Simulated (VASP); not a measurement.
# LuBi (P6_3/mmc) in VASP: a series of runs

Runs on LuBi. Level: PBEsol. Tasks: relaxation of shape and atoms at fixed volume.

Program: VASP 6.6.1. These are calculated values, not measurements. Logs are shortened: lines on timing, memory, paths and dates and some standing lists are left out, and cuts for length are marked.

## Step 1: The cell of the first run

The structure is hexagonal, space group P6_3/mmc (No. 194). The conventional cell has a = 4.278 Å, b = 4.278 Å, c = 7.232 Å, α = 90.00°, β = 90.00°, γ = 120.00°. Within 4.0 Å of Lu (site symmetry -6m2) lie 6 Bi at 3.06 Å. Within 4.0 Å of Bi (site symmetry -3m) lie 6 Lu at 3.06 Å and 2 Bi at 3.62 Å.

## Step 2: Relaxation of shape and atoms at fixed volume, PBEsol (28.66 Å³/atom)

Input file INCAR:

```
SYSTEM = LuBi
  PREC = Accurate
  ENCUT = 600
  EDIFF = 1E-6
  ISMEAR = 0
  SIGMA = 0.05
  LREAL = .FALSE.
  LASPH = .TRUE.
  NELM = 100
  ALGO = Fast
  ISIF = 4
  LWAVE = .FALSE.
  LCHARG = .FALSE.
  GGA = PS
  IBRION = 2
  NSW = 60
  EDIFFG = -0.01
```

Input file KPOINTS:

```
regular mesh
0
G
  8 8 6
  0 0 0
```

Input file POSCAR:

```
LuBi
1.0
    4.2781229822      0.0000000000      0.0000000000
   -2.1390614911      3.7049631831      0.0000000000
    0.0000000000      0.0000000000      7.2316080513
Lu Bi
2 2
Direct
    0.3333333333      0.6666666667      0.2500000000
    0.6666666667      0.3333333333      0.7500000000
    0.0000000000      0.0000000000      0.0000000000
    0.0000000000      0.0000000000      0.5000000000
```

Potentials or basis: VASP PAW PBE potentials, release 64 (Lu, Bi_d).

Command:

```sh
> cat potpaw_PBE.64/Lu/POTCAR potpaw_PBE.64/Bi_d/POTCAR > POTCAR
> mpirun -np 1 vasp_std > vasp.out
```

OUTCAR:

```text
SYSTEM = LuBi
   PREC = Accurate
   ENCUT = 600
   EDIFF = 1E-6
   ISMEAR = 0
   LREAL = .FALSE.
   LASPH = .TRUE.
   NELM = 100
   ISIF = 4
   GGA = PS
   IBRION = 2
   NSW = 60
   EDIFFG = -0.01

 ion  position               nearest neighbor table
   1  0.333  0.667  0.250-   3 3.06   4 3.06   3 3.06   4 3.06   3 3.06   4 3.06
   2  0.667  0.333  0.750-   3 3.06   4 3.06   3 3.06   4 3.06   3 3.06   4 3.06
   3  0.000  0.000  0.000-   1 3.06   2 3.06   2 3.06   1 3.06   2 3.06   1 3.06   4 3.62   4 3.62

   4  0.000  0.000  0.500-   1 3.06   2 3.06   2 3.06   1 3.06   2 3.06   1 3.06   3 3.62   3 3.62

  LATTYP: Found a hexagonal cell.
 ALAT       =     4.2781229822
 C/A-ratio  =     1.6903693703

  Lattice vectors:

 A1 = (   4.2781229822,   0.0000000000,   0.0000000000)
 A2 = (  -2.1390614911,   3.7049631831,   0.0000000000)
 A3 = (   0.0000000000,   0.0000000000,   7.2316080513)

Analysis of symmetry for initial positions (statically):
=====================================================================
 Subroutine PRICEL returns:
 Original cell was already a primitive cell.

 Routine SETGRP: Setting up the symmetry group for a
 hexagonal supercell.

 Subroutine GETGRP returns: Found 24 space group operations
 (whereof 12 operations were pure point group operations)
 out of a pool of 24 trial point group operations.

The static configuration has the point symmetry D_3d.
 The point group associated with its full space group is D_6h.

Analysis of symmetry for dynamics (positions and initial velocities):
=====================================================================
 Subroutine PRICEL returns:
 Original cell was already a primitive cell.

 Routine SETGRP: Setting up the symmetry group for a
 hexagonal supercell.

 Subroutine GETGRP returns: Found 24 space group operations
 (whereof 12 operations were pure point group operations)
 out of a pool of 24 trial point group operations.

The dynamic configuration has the point symmetry D_3d.
 The point group associated with its full space group is D_6h.

 Subroutine INISYM returns: Found 24 space group operations
 (whereof 12 operations are pure point group operations),
 and found     1 'primitive' translations

----------------------------------------------------------------------------------------

                                     Primitive cell

  volume of cell :     114.6231

  direct lattice vectors                    reciprocal lattice vectors
     4.278122982  0.000000000  0.000000000     0.233747371  0.134954108  0.000000000
    -2.139061491  3.704963183  0.000000000     0.000000000  0.269908215  0.000000000
     0.000000000  0.000000000  7.231608051     0.000000000  0.000000000  0.138281831

  length of vectors
     4.278122982  4.278122982  7.231608051     0.269908215  0.269908215  0.138281831

  position of ions in fractional coordinates (direct lattice)
     0.333333333  0.666666667  0.250000000
     0.666666667  0.333333333  0.750000000
     0.000000000  0.000000000  0.000000000
     0.000000000  0.000000000  0.500000000

  ion indices of the primitive-cell ions
   primitive index   ion index
                 1           1
                 2           2
                 3           3
                 4           4

----------------------------------------------------------------------------------------

 KPOINTS: regular mesh

Automatic generation of k-mesh.
 Grid dimensions read from file:
 generate k-points for:    8    8    6

 Generating k-lattice:

  Cartesian coordinates                     Fractional coordinates (reciprocal lattice)
     0.029218421  0.016869263  0.000000000     0.125000000  0.000000000  0.000000000
     0.000000000  0.033738527  0.000000000     0.000000000  0.125000000  0.000000000
     0.000000000  0.000000000  0.023046972     0.000000000  0.000000000  0.166666667

  Length of vectors
     0.033738527  0.033738527  0.023046972

  Shift w.r.t. Gamma in fractional coordinates (k-lattice)
     0.000000000  0.000000000  0.000000000

 Subroutine IBZKPT returns following result:
 ===========================================

 Found     40 irreducible k-points:

 Following reciprocal coordinates:
            Coordinates               Weight
  0.000000  0.000000  0.000000      1.000000
  0.125000  0.000000  0.000000      6.000000
  0.250000  0.000000  0.000000      6.000000
  0.375000 -0.000000  0.000000      6.000000
  0.500000  0.000000  0.000000      3.000000
  0.125000  0.125000  0.000000      6.000000
[... 16 lines left out ...]
  0.250000  0.000000  0.333333     12.000000
  0.375000 -0.000000  0.333333     12.000000
 [... further k-points ...]
   k-points           NKPTS =     40   k-points in BZ     NKDIM =     40   number of bands    NBANDS=     48
   number of dos      NEDOS =    301   number of ions     NIONS =      4
   total plane-waves  NPLWV =  77760
   dimension x,y,z NGX =    36 NGY =   36 NGZ =   60
   dimension x,y,z NGXF=    72 NGYF=   72 NGZF=  120
   ions per type =               2   2
   NGX,Y,Z   is equivalent  to a cutoff of  13.99, 13.99, 13.79 a.u.
   NGXF,Y,Z  is equivalent  to a cutoff of  27.98, 27.98, 27.59 a.u.
 SYSTEM =  LuBi
   PREC   = accura    normal or accurate (medium, high low for compatibility)
   ISTART =      0    job   : 0-new  1-cont  2-samecut
   ICHARG =      2    charge: 1-file 2-atom 10-const
   ISPIN  =      1    spin polarized calculation?
   LNONCOLLINEAR =      F non collinear calculations
   LSORBIT =      F    spin-orbit coupling
   LASPH  =      T    aspherical Exc in radial PAW
   ENCUT  =  600.0 eV  44.10 Ry    6.64 a.u.   8.54  8.54 14.44*2*pi/ulx,y,z
   NELM   =    100;   NELMIN=  2; NELMDL= -5     # of ELM steps
   EDIFF  = 0.1E-05   stopping-criterion for ELM
   LREAL  =      F    real-space projection
   EDIFFG = -.1E-01   stopping-criterion for IOM
   NSW    =     60    number of steps for IOM
   IBRION =      2    ionic relax: 0-MD 1-quasi-New 2-CG
   NFREE  =      1    steps in history (QN), initial steepest desc. (CG)
   ISIF   =      4    stress and relaxation
   ISYM   =      2    0-nonsym 1-usesym 2-fastsym
   POTIM  = 0.5000    time-step for ionic-motion
   TEBEG  =    0.0;   TEEND  =   0.0 temperature during run
   PSTRESS=    0.0 pullay stress
   NELECT =      80.0000    total number of electrons
   NUPDOWN=      -1.0000    fix difference up-down
   EMIN   =  10.00;   EMAX   =-10.00  energy-range for DOS
   EFERMI =   0.00;   METHOD = LEGACY
   ISMEAR =     0;   SIGMA  =   0.05  broadening in eV -4-tet -1-fermi 0-gaus
   EFERMI_NEDOS =   21; number of points for ismear=-14 and -15
   IALGO  =     68    algorithm
   IMIX   =      4    mixing-type and parameters
     AMIX     =   0.40;   BMIX     =  1.00
     AMIX_MAG =   1.60;   BMIX_MAG =  1.00
  volume/ion in A,a.u.               =      28.66       193.38
  Fermi-wavevector in a.u.,A,eV,Ry     =   1.452159  2.744182 28.691497  2.108766
  Thomas-Fermi vector in A             =   2.569573
   LORBIT       =      0    0 simple, 1 ext, 2 COOP (PROOUT), +10 PAW based schemes
   GGA     = PS    functional components
   LHFCALC =     F    Hartree Fock is set to
   AEXX    =    0.0000 exact exchange contribution
   IVDW    =     0    specifies the selected vdW correction
   LEPSILON=     F    determine dielectric tensor
   LRPA    =     F    only Hartree local field effects (RPA)
 conjugate gradient relaxation of ions
 non-spin polarized calculation
 RMM-DIIS sequential band-by-band and
 Gauss-broadening in eV      SIGMA  =   0.05
  energy-cutoff  :      600.00
  volume of cell :      114.62
 maximum number of plane-waves:      3863
 NGX is ok and might be reduce to    36
   NGX = 17   NGY = 17   NGZ = 29

--------------------------------------- Ionic step        1  -------------------------------------------

 number of electron      79.9999997 magnetization

 Free energy of the ion-electron system (eV)
  ---------------------------------------------------
  ext. energy  EPLUGINS =         0.00000000
  ---------------------------------------------------
  free energy    TOTEN  =       -20.81106319 eV

  energy without entropy =      -20.80830788  energy(sigma->0) =      -20.80968553

------------------------ aborting loop because EDIFF is reached ----------------------------------------

  FORCE on cell =-STRESS in cart. coord.  units (eV):
  Direction    XX          YY          ZZ          XY          YZ          ZX
  --------------------------------------------------------------------------------------
  -------------------------------------------------------------------------------------
  Total        0.9547795      0.9547795      0.8864146      0.0000000      0.0000000      0.0000000
  in kB       13.3457079     13.3457079     12.3901183      0.0000000      0.0000000      0.0000000
  external PRESSURE =      13.0271780 kB  Pullay stress =       0.0000000 kB
[... 61 lines left out ...]
  energy  without entropy=      -20.8083319840  energy(sigma->0) =      -20.80971778

--------------------------------------- Ionic step        3  -------------------------------------------

 number of electron      79.9999998 magnetization

 Free energy of the ion-electron system (eV)
  ---------------------------------------------------
  ext. energy  EPLUGINS =         0.00000000
  ---------------------------------------------------
  free energy    TOTEN  =       -20.81118442 eV

  energy without entropy =      -20.80842226  energy(sigma->0) =      -20.80980334

 E-fermi :   5.7269     XC(G=0): -10.7023

 val. band max:        5.7226309046   @ k =   0.3750   0.2500   0.0000
 cond. band min:       5.7667293466   @ k =   0.2500   0.1250   0.1667
 fundamental gap:      0.0440984420
 Fermi energy:         5.7269480991

 k-point     1 :       0.0000    0.0000    0.0000
  band No.  band energies     occupation
      1     -51.3210      2.00000
      2     -51.3200      2.00000
      3     -22.0403      2.00000
      4     -22.0059      2.00000
      5     -22.0059      2.00000
      6     -21.9827      2.00000
[... 1213 lines left out ...]
     47       9.3002      0.00000
     48       9.5388      0.00000

 [... further k-points ...]
[... 5 lines left out ...]
  --------------------------------------------------------------------------------------
  -------------------------------------------------------------------------------------
  Total        0.9629816      0.9629816      0.9212773      0.0000000      0.0000000      0.0000000
  in kB       13.4603550     13.4603550     12.8774218      0.0000000      0.0000000      0.0000000
  external PRESSURE =      13.2660439 kB  Pullay stress =       0.0000000 kB
[... 19 lines left out ...]
  FREE ENERGIE OF THE ION-ELECTRON SYSTEM (eV)
  ---------------------------------------------------
  free  energy   TOTEN  =       -20.8111844231 eV

  energy  without entropy=      -20.8084222613  energy(sigma->0) =      -20.80980334

 reached required accuracy - stopping structural energy minimisation
```

Wall time 30 min (1 thread of Intel Xeon 8259CL, shared host); peak memory 0.45 GiB.

What came out:

```yaml
Free_energy: -20.8112 eV
Energy_gained_by_relaxing: 0.0 meV/atom
Ionic_steps: 3
Pressure_after_relaxing: 1.3 GPa
Band_gap_on_the_k_mesh: zero (bands 40 and 41 overlap by 0.53 eV)
```

The path:
| step | energy change (eV) | largest force (eV/Å) | pressure (GPa) | volume (Å³) |
| --- | --- | --- | --- | --- |
| 1 | 0.0000 | 0.0000 | 1.30 | 114.62 |
| 2 | 0.0000 | 0.0000 | 1.33 | 114.62 |
| 3 | -0.0001 | 0.0000 | 1.33 | 114.62 |

Final structure:
```cif
data_structure
_symmetry_space_group_name_H-M 'P 1'
_symmetry_Int_Tables_number 1
_cell_length_a 4.2828
_cell_length_b 4.2828
_cell_length_c 7.2157
_cell_angle_alpha 90.000
_cell_angle_beta 90.000
_cell_angle_gamma 120.000
_cell_volume 114.62
loop_
_atom_site_label
_atom_site_type_symbol
_atom_site_fract_x
_atom_site_fract_y
_atom_site_fract_z
_atom_site_occupancy
Lu1 Lu 0.33333 0.66667 0.25000 1
Lu2 Lu 0.66667 0.33333 0.75000 1
Bi1 Bi 0.00000 0.00000 0.00000 1
Bi2 Bi 0.00000 0.00000 0.50000 1
```

Caveat: the PAW data sets were made with another functional, which shifts forces and pressure a little; spin-orbit coupling is left out, which moves the levels of the heavy elements.

## Step 3: Relaxation of shape and atoms at fixed volume, PBEsol (29.83 Å³/atom)

This run uses another cell than the first one, of 29.83 Å³/atom.

Input file INCAR:

```
SYSTEM = LuBi
PREC = Accurate
ENCUT = 600
EDIFF = 1E-7
ISMEAR = 0
SIGMA = 0.05
LREAL = .FALSE.
LASPH = .TRUE.
NELM = 100
ALGO = Fast
ISIF = 4
LWAVE = .FALSE.
LCHARG = .FALSE.
GGA = PS
IBRION = 2
NSW = 60
EDIFFG = -0.01
```

Input file KPOINTS:

```
Automatic mesh
0
G
  8 8 6
  0 0 0
```

Input file POSCAR:

```
LuBi
1.0
    4.3355543048      0.0000000000      0.0000000000
   -2.1677771524      3.7547001674      0.0000000000
    0.0000000000      0.0000000000      7.3286882000
Lu Bi
2 2
Direct
    0.3333333333      0.6666666667      0.2500000000
    0.6666666667      0.3333333333      0.7500000000
    0.0000000000      0.0000000000      0.0000000000
    0.0000000000      0.0000000000      0.5000000000
```

Potentials or basis: VASP PAW PBE potentials, release 64 (Lu, Bi_d).

Command:

```sh
> cat potpaw_PBE.64/Lu/POTCAR potpaw_PBE.64/Bi_d/POTCAR > POTCAR
> mpirun -np 1 vasp_std > vasp.out
```

OUTCAR:

```text
SYSTEM = LuBi
   PREC = Accurate
   ENCUT = 600
   EDIFF = 1E-7
   ISMEAR = 0
   LREAL = .FALSE.
   LASPH = .TRUE.
   NELM = 100
   ISIF = 4
   GGA = PS
   IBRION = 2
   NSW = 60
   EDIFFG = -0.01

 ion  position               nearest neighbor table
   1  0.333  0.667  0.250-   3 3.10   4 3.10   3 3.10   4 3.10   3 3.10   4 3.10
   2  0.667  0.333  0.750-   3 3.10   4 3.10   3 3.10   4 3.10   3 3.10   4 3.10
   3  0.000  0.000  0.000-   1 3.10   2 3.10   1 3.10   2 3.10   2 3.10   1 3.10   4 3.66   4 3.66

   4  0.000  0.000  0.500-   1 3.10   2 3.10   1 3.10   2 3.10   2 3.10   1 3.10   3 3.66   3 3.66

  LATTYP: Found a hexagonal cell.
 ALAT       =     4.3355543048
 C/A-ratio  =     1.6903693703

  Lattice vectors:

 A1 = (   4.3355543048,   0.0000000000,   0.0000000000)
 A2 = (  -2.1677771524,   3.7547001674,   0.0000000000)
 A3 = (   0.0000000000,   0.0000000000,   7.3286882000)

Analysis of symmetry for initial positions (statically):
=====================================================================
 Subroutine PRICEL returns:
 Original cell was already a primitive cell.

 Routine SETGRP: Setting up the symmetry group for a
[... 221 lines left out ...]
  free energy    TOTEN  =       -20.81560998 eV

  energy without entropy =      -20.81268403  energy(sigma->0) =      -20.81414700

 E-fermi :   5.4070     XC(G=0): -10.5044

 val. band max:        5.4015510575   @ k =   0.2500   0.2500   0.1667
 cond. band min:       5.4388524990   @ k =   0.2500   0.1250   0.1667
 fundamental gap:      0.0373014415
 Fermi energy:         5.4069791920

 k-point     1 :       0.0000    0.0000    0.0000
  band No.  band energies     occupation
      1     -51.7576      2.00000
      2     -51.7569      2.00000
      3     -22.4510      2.00000
      4     -22.4249      2.00000
      5     -22.4249      2.00000
      6     -22.4073      2.00000
[... 1213 lines left out ...]
     47       9.4397      0.00000
     48      11.7975      0.00000

 [... further k-points ...]
[... 5 lines left out ...]
  --------------------------------------------------------------------------------------
  -------------------------------------------------------------------------------------
  Total       -0.7544505     -0.7544505     -0.6979615      0.0000000      0.0000000      0.0000000
  in kB      -10.1319998    -10.1319998     -9.3733739      0.0000000      0.0000000      0.0000000
  external PRESSURE =      -9.8791245 kB  Pullay stress =       0.0000000 kB

 VOLUME and BASIS-vectors are now :
 -----------------------------------------------------------------------------
  energy-cutoff  :      600.00
  volume of cell :      119.30
      direct lattice vectors                 reciprocal lattice vectors
     4.334140560  0.000000000  0.000000000     0.230726250  0.133209863  0.000000000
    -2.167070280  3.753475829  0.000000000    -0.000000000  0.266419726  0.000000000
     0.000000000 -0.000000000  7.333470040     0.000000000 -0.000000000  0.136361094

 POSITION                                       TOTAL-FORCE (eV/Angst)
 -----------------------------------------------------------------------------------
     -0.00000      2.50232      1.83337         0.000000     -0.000000      0.000000
      2.16707      1.25116      5.50010        -0.000000      0.000000      0.000000
      4.33414      0.00000      0.00000         0.000000     -0.000000      0.000000
      0.00000     -0.00000      3.66674         0.000000     -0.000000      0.000000
 -----------------------------------------------------------------------------------
    total drift:                               -0.000001      0.000000     -0.000000

  FREE ENERGIE OF THE ION-ELECTRON SYSTEM (eV)
  ---------------------------------------------------
  free  energy   TOTEN  =       -20.8156099830 eV

  energy  without entropy=      -20.8126840256  energy(sigma->0) =      -20.81414700

 reached required accuracy - stopping structural energy minimisation
```

CONTCAR:

```text
LuBi
   1.00000000000000
     4.3341405602795362    0.0000000000000000    0.0000000000000000
    -2.1670702801397681    3.7534758287316361    0.0000000000000000
     0.0000000000000000   -0.0000000000000000    7.3334700396458103
  Lu              Bi
     2     2
Direct
     0.3333333332999970    0.6666666667000030    0.2500000000000000
     0.6666666667000030    0.3333333332999970    0.7500000000000000
     1.0000000000000000    0.0000000000000000    0.0000000000000000
     0.0000000000000000    0.0000000000000000    0.5000000000000000

  0.00000000E+00  0.00000000E+00  0.00000000E+00
  0.00000000E+00  0.00000000E+00  0.00000000E+00
  0.00000000E+00  0.00000000E+00  0.00000000E+00
  0.00000000E+00  0.00000000E+00  0.00000000E+00
```

Wall time 37 min (1 thread of Intel Xeon 8259CL, shared host); peak memory 0.44 GiB.

Results:

- Free energy: -20.8156 eV
- Energy gained by relaxing: 0.0 meV/atom
- Ionic steps: 2
- Pressure after relaxing: -1.0 GPa
- Band gap on the k mesh: zero (bands 40 and 41 overlap by 0.53 eV)

Final structure:
```
Lu Bi
1.0
     4.33414    0.00000    0.00000
    -2.16707    3.75348    0.00000
     0.00000    0.00000    7.33347
Lu Bi
2 2
Direct
  0.33333 0.66667 0.25000
  0.66667 0.33333 0.75000
  0.00000 0.00000 0.00000
  0.00000 0.00000 0.50000
```

Caveat: the PAW data sets were made with another functional, which shifts forces and pressure a little; spin-orbit coupling is left out, which moves the levels of the heavy elements.

The gap in the log of VASP goes by the Fermi energy; the results here count the filled bands.